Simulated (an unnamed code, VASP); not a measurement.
# TaNiGe2TeP4Se (1T-NiSeTe under TaGe2P4, AB): VASP beside the unnamed code, part 2 of 2

Wanted: the spread between two codes on one cell, functional and k mesh. The structure shown is the end of the unnamed-code relaxation below.

VASP 6.6.1 and the unnamed code.

So far: Set-up; the unnamed code: relaxation, PBE with D3(BJ).

**3. VASP: single point, PBE with D3(BJ)**

Level of this step: PBE with D3(BJ), zero-moment start; plane waves and PAW (Te, Ni, Se, P, Ge_d, Ta_pv) (VASP).

The same cell, functional, mesh and smearing now go to VASP, with its own data sets.

Lines of VASP's logs that name or quote its potential files are left out.

Contents of INCAR:

```
SYSTEM = TaNiGe2TeP4Se
PREC = Accurate
ENCUT = 520
EDIFF = 1E-06
NELM = 200
ISMEAR = -1
SIGMA = 0.05
LREAL = .FALSE.
ALGO = Normal
GGA = PE
IVDW = 12
NBANDS = 55
ISPIN = 2
MAGMOM = -0 0 -0 -0 -0 -0 0 0 0 0
LASPH = .TRUE.
LMAXMIX = 4
LORBIT = 11
LWAVE = .FALSE.
LCHARG = .FALSE.
ISIF = 2
LDIPOL = .TRUE.
IDIPOL = 3
DIPOL = 0.5 0.5 0.502
LVHAR = .TRUE.
GGA_COMPAT = .FALSE.
NELMDL = -8
KPAR = 2
```

Contents of POSCAR:

```
TaNiGe2TeP4Se
1.0
    3.5849027744      0.0000000000      0.0000000000
   -1.7924513872      3.1046168727      0.0000000000
    0.0000000000      0.0000000000     59.9962368894
Te Ni Se P Ge Ta
1 1 1 4 2 1
Direct
    0.6666666667      0.3333333333      0.3720217677
    0.0000000000      1.0000000000      0.3962389457
    0.3333333334      0.6666666666      0.4163510570
    0.3333333334      0.6666666666      0.4674005219
    0.6666666667      0.3333333333      0.5243452198
    0.6666666667      0.3333333333      0.5717383417
    0.3333333334      0.6666666666      0.6284247754
    0.6666666667      0.3333333333      0.4854554080
    0.6666666667      0.3333333333      0.6105512548
    0.3333333334      0.6666666666      0.5478209320
```

Contents of KPOINTS:

```
Automatic mesh
0
Gamma
12 12 1
0 0 0
```

The projector-augmented-wave data sets are Te, Ni, Se, P, Ge_d and Ta_pv (PBE family, release 64).

Launch:

```sh
$ mpirun -np 2 vasp_std
```

Numbers of over 12 decimals in the logs are rounded to 6 here.

The program printed:

```text
[banner, memory and clock lines left out]
running    2 mpi-ranks, on    1 nodes
 distrk:  each k-point on    1 cores,    2 groups
 distr:  one band on    1 cores,    1 groups

 POSCAR found type information on POSCAR TeNiSeP GeTa
 POSCAR found :  6 types and      10 ions
 LDA part: xc-table for (Slater+PW92), standard interpolation
|                                                                             |
|           W    W    AA    RRRRR   N    N  II  N    N   GGGG   !!!           |
|           W    W   A  A   R    R  NN   N  II  NN   N  G    G  !!!           |
|           W    W  A    A  R    R  N N  N  II  N N  N  G       !!!           |
|           W WW W  AAAAAA  RRRRR   N  N N  II  N  N N  G  GGG   !            |
|           WW  WW  A    A  R   R   N   NN  II  N   NN  G    G                |
|           W    W  A    A  R    R  N    N  II  N    N   GGGG   !!!           |
|                                                                             |
|     One of the lattice vectors is very long (>50 A), but AMIN is rather     |
|     large. This can spoil convergence since charge sloshing might occur     |
|     along the long lattice vector. If problems with convergence are         |
|     observed, try to decrease AMIN to a smaller value (e.g. 0.01).          |
|     Note: This warning only applies if the self-consistency cycle is        |
|     used.                                                                   |
|                                                                             |

 POSCAR, INCAR and KPOINTS ok, starting setup
 FFT: planning ... GRIDC
 FFT: planning ... GRID_SOFT
 FFT: planning ... GRID
 WAVECAR not read
 entering main loop
       N       E                     dE             d eps       ncg     rms          rms(c)
DAV:   1     0.699778970358E+03    0.69978E+03   -0.33359E+04  4931   0.145E+03
DAV:   2     0.465483223498E+02   -0.65323E+03   -0.62507E+03  4996   0.350E+02
DAV:   3    -0.546286696621E+02   -0.10118E+03   -0.98865E+02  5754   0.145E+02
DAV:   4    -0.602741835972E+02   -0.56455E+01   -0.55608E+01  5072   0.392E+01
DAV:   5    -0.605109707828E+02   -0.23679E+00   -0.23620E+00  6321   0.732E+00
DAV:   6    -0.605159914052E+02   -0.50206E-02   -0.50183E-02  5928   0.971E-01
DAV:   7    -0.605161948031E+02   -0.20340E-03   -0.20338E-03  6369   0.186E-01
DAV:   8    -0.605162044420E+02   -0.96389E-05   -0.96385E-05  5984   0.358E-02    0.262E+01
DAV:   9    -0.144892614729E+03   -0.84376E+02   -0.31727E+02  7080   0.126E+02    0.897E+01
DAV:  10    -0.657178193330E+02    0.79175E+02   -0.28178E+02  5936   0.383E+01    0.370E+01
[... 103 further cycles ...]
DAV: 114    -0.563392206301E+02   -0.68434E-05   -0.31712E-06  4136   0.654E-03    0.283E-02
DAV: 115    -0.563392348000E+02   -0.14170E-04   -0.26250E-06  4110   0.729E-03    0.164E-02
DAV: 116    -0.563392378786E+02   -0.30786E-05   -0.20312E-06  3926   0.415E-03    0.649E-03
DAV: 117    -0.563392443599E+02   -0.64813E-05   -0.12434E-06  3371   0.613E-03    0.273E-03
DAV: 118    -0.563392509636E+02   -0.66037E-05   -0.73593E-07  3296   0.507E-03    0.255E-03
DAV: 119    -0.563392549019E+02   -0.39383E-05   -0.34596E-07  3229   0.321E-03    0.185E-03
DAV: 120    -0.563392577150E+02   -0.28131E-05   -0.15339E-07  3000   0.143E-03    0.193E-03
DAV: 121    -0.563392597306E+02   -0.20156E-05   -0.55908E-08  2962   0.128E-03    0.122E-03
DAV: 122    -0.563392610901E+02   -0.13595E-05   -0.53936E-08  2895   0.655E-04    0.999E-04
DAV: 123    -0.563392620019E+02   -0.91178E-06   -0.26873E-08  2850   0.552E-04
   1 F= -.59856760E+02 E0= -.59839100E+02  d E =-.353202E-01  mag=    -0.0002
```

Parts of OUTCAR (step 3):

```text
ion  position               nearest neighbor table
   1  0.667  0.333  0.372-   2 2.53   2 2.53   2 2.53
   2  0.000  0.000  0.396-   3 2.40   3 2.40   3 2.40   1 2.53   1 2.53   1 2.53
   3  0.333  0.667  0.416-   2 2.40   2 2.40   2 2.40
   4  0.333  0.667  0.467-   8 2.34   8 2.34   8 2.34
   5  0.667  0.333  0.524-   8 2.33  10 2.50  10 2.50  10 2.50   6 2.84
   6  0.667  0.333  0.572-   9 2.33  10 2.52  10 2.52  10 2.52   5 2.84
   7  0.333  0.667  0.628-   9 2.33   9 2.33   9 2.33
   8  0.667  0.333  0.485-   5 2.33   4 2.34   4 2.34   4 2.34
   9  0.667  0.333  0.611-   6 2.33   7 2.33   7 2.33   7 2.33
  10  0.333  0.667  0.548-   5 2.50   5 2.50   5 2.50   6 2.52   6 2.52   6 2.52

  LATTYP: Found a hexagonal cell.
 ALAT       =     3.5849027744
 C/A-ratio  =    16.7358058684

 Subroutine GETGRP returns: Found  6 space group operations
 (whereof  6 operations were pure point group operations)

The static configuration has the point symmetry C_3v.

 Found     19 irreducible k-points:

   k-points           NKPTS =     19   k-points in BZ     NKDIM =     19   number of bands    NBANDS=     55

   dimension x,y,z NGX =    28 NGY =   28 NGZ =  448
   dimension x,y,z NGXF=    56 NGYF=   56 NGZF=  896

   ENCUT  =  520.0 eV  38.22 Ry    6.18 a.u.   6.67  6.67111.55*2*pi/ulx,y,z

   NELECT =      81.0000    total number of electrons

 k-points in reciprocal lattice and weights: Automatic mesh
   0.00000000  0.00000000  0.00000000       0.007
   0.08333333  0.00000000  0.00000000       0.042
   0.16666667 -0.00000000  0.00000000       0.042
   0.25000000  0.00000000  0.00000000       0.042
   0.33333333  0.00000000  0.00000000       0.042
   0.41666667  0.00000000  0.00000000       0.042
   0.50000000  0.00000000  0.00000000       0.021
   0.08333333  0.08333333  0.00000000       0.042
   0.16666667  0.08333333  0.00000000       0.083
[...]
0.33333333  0.25000000  0.00000000       0.083
   0.33333333  0.33333333  0.00000000       0.014

 dipolmoment           0.000000      0.000000      0.072889 electrons x Angstroem

 average (electrostatic) potential at core
       1 -96.6602       2 -93.6925       3 -60.4996       4 -90.4763       5 -89.7323
       6 -89.5709       7 -89.8746       8 -81.2101       9 -80.7670      10 -44.2174

 E-fermi :  -1.6426

 spin component 1
 k-point     1 :       0.0000    0.0000    0.0000
  band No.  band energies     occupation
    ...
     34      -2.4189      1.00000
     35      -2.4189      1.00000
     36      -2.0583      0.99975
     37      -2.0583      0.99975
     38      -1.8614      0.98758
     39      -1.3989      0.00759
     40      -1.3989      0.00759
     41      -0.9498      0.00000
     42       0.2382      0.00000
     43       0.2382      0.00000
    ...

 k-point     2 :       0.0833    0.0000    0.0000
  band No.  band energies     occupation
    ...
     35      -2.5804      1.00000
     36      -2.3789      1.00000
     37      -2.2173      0.99999
     38      -1.9452      0.99765
     39      -1.7057      0.77920
     40      -1.5390      0.11182
     41      -0.9554      0.00000
     42      -0.2887      0.00000
     43       0.1600      0.00000
     44       0.8090      0.00000
    ...

 k-point     3 :       0.1667   -0.0000    0.0000
  band No.  band energies     occupation
    ...
     36      -2.7494      1.00000
     37      -2.5830      1.00000
     38      -2.5712      1.00000
     39      -1.9166      0.99585
     40      -1.7731      0.93148
     41      -1.2621      0.00049
     42      -1.1074      0.00002
     43       0.0017      0.00000
     44       0.5406      0.00000
     45       0.8177      0.00000
    ...

 k-point     4 :       0.2500    0.0000    0.0000
  band No.  band energies     occupation
    ...
     37      -2.9289      1.00000
     38      -2.9033      1.00000
     39      -2.4222      1.00000
     40      -2.2626      1.00000
     41      -1.6902      0.72153
     42      -1.2724      0.00061
     43      -0.1423      0.00000
     44       0.1301      0.00000
     45       0.4811      0.00000
     46       1.0963      0.00000
    ...

 k-point     5 :       0.3333    0.0000    0.0000
  band No.  band energies     occupation
    ...
     37      -3.1729      1.00000
     38      -2.9474      1.00000
     39      -2.7131      1.00000
     40      -2.6569      1.00000
     41      -2.0032      0.99926
     42      -1.0958      0.00002
     43      -0.2576      0.00000
     44      -0.2447      0.00000
     45       0.1742      0.00000
     46       0.8935      0.00000
    ...

 k-point     6 :       0.4167    0.0000    0.0000
  band No.  band energies     occupation
    ...
     37      -3.4145      1.00000
     38      -3.2966      1.00000
     39      -2.8765      1.00000
     40      -2.4154      1.00000
     41      -2.2077      0.99999
     42      -0.9704      0.00000
     43      -0.3603      0.00000
     44      -0.3045      0.00000
     45       0.0157      0.00000
     46       0.6503      0.00000
    ...

 Edisp (eV)   -3.51750

  Total      -0.09405    -0.09405    -0.16016     0.00000     0.00000     0.00000
  in kB      -0.22566    -0.22566    -0.38430     0.00000     0.00000     0.00000
  external pressure =       -0.28 kB  Pullay stress =        0.00 kB

  energy-cutoff  :      520.00
  volume of cell :      667.74
      direct lattice vectors                 reciprocal lattice vectors
     3.584902774  0.000000000  0.000000000     0.278947593  0.161050468  0.000000000
    -1.792451387  3.104616873  0.000000000     0.000000000  0.322100936  0.000000000
     0.000000000  0.000000000 59.996236889     0.000000000  0.000000000  0.016667712

 POSITION                                       TOTAL-FORCE (eV/Angst)
 -----------------------------------------------------------------------------------
      1.79245      1.03487     22.31991         0.000000     -0.000000     -0.003817
      0.00000      0.00000     23.77285         0.000000     -0.000000     -0.000862
      0.00000      2.06974     24.97950        -0.000000     -0.000000      0.008222
      0.00000      2.06974     28.04227        -0.000000      0.000000      0.021446
      1.79245      1.03487     31.45874        -0.000000      0.000000     -0.023568
      1.79245      1.03487     34.30215        -0.000000      0.000000      0.022934
      0.00000      2.06974     37.70312         0.000000     -0.000000     -0.026075
      1.79245      1.03487     29.12550        -0.000000     -0.000000     -0.007778
      1.79245      1.03487     36.63078         0.000000      0.000000      0.009424
      0.00000      2.06974     32.86719         0.000000      0.000000      0.000072
 -----------------------------------------------------------------------------------
    total drift:                                0.000002     -0.000001      0.000147

  FREE ENERGIE OF THE ION-ELECTRON SYSTEM (eV)
  ---------------------------------------------------
  free  energy   TOTEN  =       -59.8567603846 eV

  energy  without entropy=      -59.8214402283  energy(sigma->0) =      -59.83910031

 vacuum level on the upper side and lower side of the slab         3.837         2.652

 total charge
# of ion       s       p       d       tot
------------------------------------------
    1        1.397   1.903   0.057   3.358
    2        0.457   0.567   8.372   9.396
    3        1.495   2.225   0.052   3.773
    4        1.083   1.411   0.000   2.494
    5        1.031   1.511   0.000   2.542
    6        1.027   1.511   0.000   2.538
    7        1.083   1.414   0.000   2.497
    8        1.119   1.236  10.084  12.439
    9        1.109   1.252  10.086  12.447
   10        0.300   6.189   2.361   8.851
--------------------------------------------------
tot         10.101  19.221  31.013  60.335

 magnetization (x)
# of ion       s       p       d       tot
------------------------------------------
    1        0.000  -0.000  -0.000  -0.000
    2        0.000   0.000  -0.000  -0.000
    3        0.000  -0.000  -0.000  -0.000
    4        0.000   0.000   0.000   0.000
    5        0.000  -0.000   0.000   0.000
    6        0.000   0.000   0.000   0.000
    7        0.000   0.000   0.000   0.000
    8       -0.000   0.000  -0.000   0.000
    9        0.000   0.000  -0.000   0.000
   10        0.000  -0.000  -0.000  -0.000
--------------------------------------------------
tot          0.000  -0.000  -0.000  -0.000

[... 4 further parts left out ...]
```

This run allows spin, but its moments start at zero, where symmetry between the spins tends to hold them, although Ni can carry a moment. Its electron count is odd, so without a moment it is a metal by construction.

**4. Comparison**

Known differences besides the potentials themselves: the unnamed code cuts the interaction across the vacuum, VASP repeats the sheet with a dipole correction (LDIPOL); the data sets hold 111 valence electrons in the unnamed code (on its default PAW (the set named soft_2) files) and 81 in VASP; the cutoff is 420 eV in the unnamed code and 520 eV in VASP. Total energies have different zeros and are not compared.

The largest component of a force difference here is 27 meV/Å. Where the cell holds vacuum, a pressure given here is an average over it and none of the material.

**5. Results**

```json
{"r.m.s. force difference (single point, PBE with D3(BJ))": "9.1 meV/Å"}
```

**Reading.** The r.m.s. force difference is 9.1 meV/Å (single point, PBE with D3(BJ)), within the 12 meV/Å picked in this series as the mark of a large difference. The data sets hold unlike numbers of valence electrons (111 in the unnamed code and 81 in VASP), so part of the differences may come from the potentials. VASP runs on this material, other cells and data sets included, that failed, so that no pair exists: single point, PBE (timeout). Such differences can come from data sets, numerical settings and the points named under the comparisons, not from the functional's error against experiment.

[Lines on the potential files, build, host, timing and source positions are cut from VASP's logs without a mark.]

[Logs are printed without paths, hosts, clocks, repeated set-up lines and the standing remarks that a program may print on its own settings, such as how far it seeks lower states.]

[Hosts, paths, dates, database ids (printed as entryN), source tags and the programs' standing remarks are cut or masked in the printed files.]

[VASP runs that did not converge can be left out without a line of their own.]
